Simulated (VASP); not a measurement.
# Li in VASP: single point with PBEsol

Aim: the single point of Li with PBEsol.

Program: VASP 6.6.1. These are calculated values, not measurements. Logs are shortened: lines on timing, memory, paths and dates and some standing lists are left out, and cuts for length are marked.

## 1. The cell of the first run

The cell holds a slab with vacuum, 28 atoms: a = 10.470 Å, b = 9.067 Å, c = 17.936 Å, α = 90.00°, β = 90.00°, γ = 54.74°.

## 2. Single point, PBEsol

Input file INCAR:

```
SYSTEM = Li
PREC = Accurate ; ENCUT = 520
EDIFF = 1E-6 ; ISMEAR = 0
SIGMA = 0.1 ; LREAL = Auto
LASPH = .True. ; NELM = 80
ALGO = Normal ; ISIF = 2
LWAVE = .False. ; LCHARG = .False.
GGA = PS ; NBANDS = 62
```

Input file KPOINTS:

```
Automatic mesh
0
Gamma
  2 2 1
  0 0 0
```

Input file POSCAR:

```
Li
1.0
   10.4700000000      0.0000000000      0.0000000000
    5.2350000000      7.4034080000      0.0000000000
    0.0000000000      0.0000000000     17.9356050000
Li
28
Direct
    0.0000000000      0.0000000000      0.0557550000
    0.3333333000      0.0000000000      0.0557550000
    0.6666667000      0.0000000000      0.0557550000
    0.0000000000      0.3333333000      0.0557550000
    0.3333333000      0.3333333000      0.0557550000
    0.6666667000      0.3333333000      0.0557550000
    0.0000000000      0.6666667000      0.0557550000
    0.3333333000      0.6666667000      0.0557550000
    0.6666667000      0.6666667000      0.0557550000
   -0.1936146694      0.3797464888      0.1847918175
    0.1463589854      0.3793104298      0.1895932721
    0.4794911329      0.3782293544      0.1832339679
   -0.1905436900      0.7138482852      0.1852802300
    0.1393077404      0.7193286786      0.1822540789
    0.4714708928      0.7260235049      0.1788203560
   -0.1891433268      1.0445191880      0.1907623494
    0.1383234877      1.0524215361      0.1881539585
    0.4778902631      1.0502217409      0.1889776142
    0.0213116758     -0.0279868329      0.3244288323
    0.3429592628     -0.0220064930      0.3206893052
    0.6792713333     -0.0331503289      0.3240687963
    0.0004338235      0.3197732516      0.3227383769
    0.3531683203      0.3160668784      0.3246771394
    0.6747735837      0.3119952742      0.3203770266
    0.0166053506      0.6432817147      0.3159023513
    0.3479508610      0.6464534580      0.3010876536
    0.6665256748      0.6451962275      0.3087637284
    0.4884502879      0.6393992417      0.4375551440
```

Potentials or basis: VASP PAW PBE potentials, release 64 (Li_sv).

Launch:

```bash
> cat potpaw_PBE.64/Li_sv/POTCAR > POTCAR
> mpirun -np 1 vasp_std > vasp.out
```

OUTCAR:

```text
SYSTEM = Li
   PREC = Accurate
   ENCUT = 520
   EDIFF = 1E-6
   ISMEAR = 0
   LREAL = Auto
   LASPH = .True.
   NELM = 80
   ISIF = 2
   GGA = PS

 ion  position               nearest neighbor table
   1  0.000  0.000  0.056-
   2  0.333  0.000  0.056-
   3  0.667  0.000  0.056-
   4  0.000  0.333  0.056-
   5  0.333  0.333  0.056-
   6  0.667  0.333  0.056-
[... 20 lines left out ...]
  27  0.667  0.645  0.309-
  28  0.488  0.639  0.438-

  LATTYP: Found a base centered orthorhombic cell.
 ALAT       =    10.4700000000
 B/A-ratio  =     1.4142135626
 C/A-ratio  =     1.7130472779

  Lattice vectors:

 A1 = (   5.2350000000,  -7.4034080000,   0.0000000000)
 A2 = (   5.2350000000,   7.4034080000,   0.0000000000)
 A3 = (   0.0000000000,   0.0000000000,  17.9356050000)

Analysis of symmetry for initial positions (statically):
=====================================================================
 Subroutine PRICEL returns:
 Original cell was already a primitive cell.

 Routine SETGRP: Setting up the symmetry group for a
 base centered orthorhombic supercell.

 Subroutine GETGRP returns: Found  1 space group operations
 (whereof  1 operations were pure point group operations)
 out of a pool of  8 trial point group operations.

The static configuration has the point symmetry C_1 .

Analysis of symmetry for dynamics (positions and initial velocities):
=====================================================================
 Subroutine PRICEL returns:
 Original cell was already a primitive cell.

 Routine SETGRP: Setting up the symmetry group for a
 base centered orthorhombic supercell.

 Subroutine GETGRP returns: Found  1 space group operations
 (whereof  1 operations were pure point group operations)
 out of a pool of  8 trial point group operations.

The dynamic configuration has the point symmetry C_1 .

 Subroutine INISYM returns: Found  1 space group operations
 (whereof  1 operations are pure point group operations),
 and found     1 'primitive' translations

----------------------------------------------------------------------------------------

                                     Primitive cell

  volume of cell :    1390.2548

  direct lattice vectors                    reciprocal lattice vectors
    10.470000000  0.000000000  0.000000000     0.095510984 -0.067536464  0.000000000
     5.235000000  7.403408000  0.000000000     0.000000000  0.135072929  0.000000000
     0.000000000  0.000000000 17.935605000     0.000000000  0.000000000  0.055755019

  length of vectors
    10.470000000  9.067285978 17.935605000     0.116976588  0.135072929  0.055755019

  position of ions in fractional coordinates (direct lattice)
     0.000000000  0.000000000  0.055755000
     0.333333300  0.000000000  0.055755000
     0.666666700  0.000000000  0.055755000
     0.000000000  0.333333300  0.055755000
     0.333333300  0.333333300  0.055755000
     0.666666700  0.333333300  0.055755000
[... 20 lines left out ...]
     0.666525675  0.645196228  0.308763728
     0.488450288  0.639399242  0.437555144

  ion indices of the primitive-cell ions
   primitive index   ion index
                 1           1
                 2           2
                 3           3
                 4           4
                 5           5
                 6           6
[... 20 lines left out ...]
                27          27
                28          28

----------------------------------------------------------------------------------------

 KPOINTS: Automatic mesh

Automatic generation of k-mesh.
 Grid dimensions read from file:
 generate k-points for:    2    2    1

 Generating k-lattice:

  Cartesian coordinates                     Fractional coordinates (reciprocal lattice)
     0.047755492 -0.033768232  0.000000000     0.500000000  0.000000000  0.000000000
     0.000000000  0.067536464  0.000000000     0.000000000  0.500000000  0.000000000
     0.000000000  0.000000000  0.055755019     0.000000000  0.000000000  1.000000000

  Length of vectors
     0.058488294  0.067536464  0.055755019

  Shift w.r.t. Gamma in fractional coordinates (k-lattice)
     0.000000000  0.000000000  0.000000000

 Subroutine IBZKPT returns following result:
 ===========================================

 Found      4 irreducible k-points:

 Following reciprocal coordinates:
            Coordinates               Weight
  0.000000  0.000000  0.000000      1.000000
  0.500000  0.000000  0.000000      1.000000
  0.500000  0.500000  0.000000      1.000000
  0.000000  0.500000  0.000000      1.000000
   k-points           NKPTS =      4   k-points in BZ     NKDIM =      4   number of bands    NBANDS=     62
   number of dos      NEDOS =    301   number of ions     NIONS =     28
   total plane-waves  NPLWV = 784000
   dimension x,y,z NGX =    80 NGY =   70 NGZ =  140
   dimension x,y,z NGXF=   160 NGYF=  140 NGZF=  280
   ions per type =              28
   NGX,Y,Z   is equivalent  to a cutoff of  12.70, 12.83, 12.98 a.u.
   NGXF,Y,Z  is equivalent  to a cutoff of  25.41, 25.67, 25.95 a.u.
 SYSTEM =  Li
   PREC   = accura    normal or accurate (medium, high low for compatibility)
   ISTART =      0    job   : 0-new  1-cont  2-samecut
   ICHARG =      2    charge: 1-file 2-atom 10-const
   ISPIN  =      1    spin polarized calculation?
   LNONCOLLINEAR =      F non collinear calculations
   LSORBIT =      F    spin-orbit coupling
   LASPH  =      T    aspherical Exc in radial PAW
   ENCUT  =  520.0 eV  38.22 Ry    6.18 a.u.  19.47 16.86 33.35*2*pi/ulx,y,z
   NELM   =     80;   NELMIN=  2; NELMDL= -5     # of ELM steps
   EDIFF  = 0.1E-05   stopping-criterion for ELM
   LREAL  =      T    real-space projection
   EDIFFG = 0.1E-04   stopping-criterion for IOM
   NSW    =      0    number of steps for IOM
   IBRION =     -1    ionic relax: 0-MD 1-quasi-New 2-CG
   NFREE  =      0    steps in history (QN), initial steepest desc. (CG)
   ISIF   =      2    stress and relaxation
   ISYM   =      2    0-nonsym 1-usesym 2-fastsym
   POTIM  = 0.5000    time-step for ionic-motion
   TEBEG  =    0.0;   TEEND  =   0.0 temperature during run
   PSTRESS=    0.0 pullay stress
   NELECT =      84.0000    total number of electrons
   NUPDOWN=      -1.0000    fix difference up-down
   EMIN   =  10.00;   EMAX   =-10.00  energy-range for DOS
   EFERMI =   0.00;   METHOD = LEGACY
   ISMEAR =     0;   SIGMA  =   0.10  broadening in eV -4-tet -1-fermi 0-gaus
   EFERMI_NEDOS =   21; number of points for ismear=-14 and -15
   IALGO  =     38    algorithm
   IMIX   =      4    mixing-type and parameters
     AMIX     =   0.40;   BMIX     =  1.00
     AMIX_MAG =   1.60;   BMIX_MAG =  1.00
  volume/ion in A,a.u.               =      49.65       335.07
  Fermi-wavevector in a.u.,A,eV,Ry     =   0.642396  1.213953  5.614760  0.412673
  Thomas-Fermi vector in A             =   1.709053
   LORBIT       =      0    0 simple, 1 ext, 2 COOP (PROOUT), +10 PAW based schemes
   GGA     = PS    functional components
   LHFCALC =     F    Hartree Fock is set to
   AEXX    =    0.0000 exact exchange contribution
   IVDW    =     0    specifies the selected vdW correction
   LEPSILON=     F    determine dielectric tensor
   LRPA    =     F    only Hartree local field effects (RPA)
 non-spin polarized calculation
 Gauss-broadening in eV      SIGMA  =   0.10
  energy-cutoff  :      520.00
  volume of cell :     1390.25
 maximum number of plane-waves:     37499
 NGX is ok and might be reduce to    80
   NGX = 39   NGY = 33   NGZ = 67

 number of electron      83.9999985 magnetization

 Free energy of the ion-electron system (eV)
  ---------------------------------------------------
  ext. energy  EPLUGINS =         0.00000000
  ---------------------------------------------------
  free energy    TOTEN  =       -49.72264907 eV

  energy without entropy =      -49.65983166  energy(sigma->0) =      -49.69124037

 E-fermi :  -1.4260     XC(G=0):  -3.8479

 val. band max:       -1.5559997626   @ k =   0.0000   0.5000   0.0000
 cond. band min:      -1.3680256825   @ k =   0.5000   0.0000   0.0000
 fundamental gap:      0.1879740801
 Fermi energy:        -1.4260154288

 k-point     1 :       0.0000    0.0000    0.0000
  band No.  band energies     occupation
      1     -49.0997      2.00000
      2     -47.9558      2.00000
      3     -47.9469      2.00000
      4     -47.9372      2.00000
      5     -47.9321      2.00000
      6     -47.9185      2.00000
[... 46 lines left out ...]
     53       0.2489      0.00000
     54       0.2542      0.00000

 k-point     2 :       0.5000    0.0000    0.0000
  band No.  band energies     occupation
      1     -49.0996      2.00000
      2     -47.9558      2.00000
      3     -47.9469      2.00000
      4     -47.9372      2.00000
      5     -47.9322      2.00000
      6     -47.9185      2.00000
[... 46 lines left out ...]
     53      -0.2856      0.00000
     54      -0.0835      0.00000

 k-point     3 :       0.5000    0.5000    0.0000
  band No.  band energies     occupation
      1     -49.0996      2.00000
      2     -47.9558      2.00000
      3     -47.9468      2.00000
      4     -47.9373      2.00000
      5     -47.9321      2.00000
      6     -47.9185      2.00000
[... 46 lines left out ...]
     53      -0.2858      0.00000
     54      -0.0758      0.00000

 k-point     4 :       0.0000    0.5000    0.0000
  band No.  band energies     occupation
      1     -49.0997      2.00000
      2     -47.9558      2.00000
      3     -47.9468      2.00000
      4     -47.9373      2.00000
      5     -47.9322      2.00000
      6     -47.9184      2.00000
[... 46 lines left out ...]
     53      -0.3115      0.00000
     54      -0.2773      0.00000
 [bands above 54 left out]

------------------------ aborting loop because EDIFF is reached ----------------------------------------

  FORCE on cell =-STRESS in cart. coord.  units (eV):
  Direction    XX          YY          ZZ          XY          YZ          ZX
  --------------------------------------------------------------------------------------
  -------------------------------------------------------------------------------------
  Total       -4.9531117     -0.0375395     -0.4424251     -0.0192803      0.2522056     -0.0308864
  in kB       -5.7081359     -0.0432618     -0.5098659     -0.0222193      0.2906503     -0.0355946
  external PRESSURE =      -2.0870879 kB  Pullay stress =       0.0000000 kB

 VOLUME and BASIS-vectors are now :
 -----------------------------------------------------------------------------
  energy-cutoff  :      520.00
  volume of cell :     1390.25
      direct lattice vectors                 reciprocal lattice vectors
    10.470000000  0.000000000  0.000000000     0.095510984 -0.067536464  0.000000000
     5.235000000  7.403408000  0.000000000     0.000000000  0.135072929  0.000000000
     0.000000000  0.000000000 17.935605000     0.000000000  0.000000000  0.055755019

 POSITION                                       TOTAL-FORCE (eV/Angst)
 -----------------------------------------------------------------------------------
      0.00000      0.00000      1.00000        -0.007258      0.008972      0.025465
      3.49000      0.00000      1.00000         0.000816      0.039076      0.019718
      6.98000      0.00000      1.00000         0.007522     -0.006540      0.044591
      1.74500      2.46780      1.00000         0.015839     -0.000000      0.018784
      5.23500      2.46780      1.00000        -0.020381     -0.004082     -0.003054
      8.72500      2.46780      1.00000         0.004617     -0.025606     -0.001015
[... 20 lines left out ...]
     10.35613      4.77665      5.53786         0.006852      0.005330     -0.004508
      8.46133      4.73373      7.84782        -0.004258      0.002547      0.006051
 -----------------------------------------------------------------------------------
    total drift:                                0.005466      0.001050      0.020029

  FREE ENERGIE OF THE ION-ELECTRON SYSTEM (eV)
  ---------------------------------------------------
  free  energy   TOTEN  =       -49.7226490693 eV

  energy  without entropy=      -49.6598316625  energy(sigma->0) =      -49.69124037
```

It took 14 min on 1 thread of AMD EPYC 9R14 (Zen 4), shared host; peak memory 1.2 GiB.

What came out:

- Free energy: -49.7226 eV
- Largest force: 0.056 eV/Å
- Band gap on the k mesh: zero (bands 42 and 43 overlap by 0.27 eV)

Forces in eV/Å, atoms in the order of the input:
```
Li  -0.007  0.009  0.025
Li   0.001  0.039  0.020
Li   0.008 -0.007  0.045
Li   0.016  0.000  0.019
Li  -0.020 -0.004 -0.003
Li   0.005 -0.026 -0.001
Li  -0.010 -0.031 -0.046
Li  -0.020 -0.017 -0.023
Li   0.030 -0.021 -0.039
Li   0.000  0.001  0.002
Li  -0.001  0.000  0.001
Li  -0.001  0.002  0.001
Li   0.002  0.004  0.000
Li   0.001  0.004 -0.002
Li  -0.001 -0.003 -0.003
Li   0.000  0.006  0.002
Li   0.001  0.002 -0.003
Li  -0.001  0.001 -0.002
Li  -0.002  0.005  0.005
Li  -0.001  0.004  0.006
Li   0.002  0.005  0.000
Li   0.001  0.002  0.001
Li  -0.002 -0.001  0.001
Li   0.001  0.007  0.001
Li   0.001  0.005 -0.001
Li  -0.006  0.006 -0.008
Li   0.007  0.005 -0.005
Li  -0.004  0.003  0.006
```

Levels at points of the mesh, in eV from the Fermi level:
```csv
k point,band 37,band 38,band 39,band 40,band 41,band 42,band 43,band 44,band 45,band 46
"(0.00, 0.00, 0.00)",-1.02,-0.79,-0.76,-0.75,-0.72,-0.23,-0.21,0.16,0.62,0.67
"(0.50, 0.00, 0.00)",-0.85,-0.84,-0.53,-0.28,-0.18,0.06,0.07,0.09,0.11,0.25
"(0.50, 0.50, 0.00)",-0.85,-0.84,-0.53,-0.28,-0.18,0.06,0.07,0.09,0.11,0.26
"(0.00, 0.50, 0.00)",-0.45,-0.29,-0.28,-0.26,-0.26,-0.13,0.30,0.32,0.47,0.52
```

Caveat: the k points lie up to 0.37 Å⁻¹ apart; the cutoff is under 1.25 times the usual one of these potentials, so pressure, stress and relaxed cells hold a basis-set (Pulay) error; there is no dipole correction, which matters where the two faces differ; the PAW data sets were made with another functional, which shifts forces and pressure a little.

The gap in the log of VASP goes by the Fermi energy; the results here count the filled bands.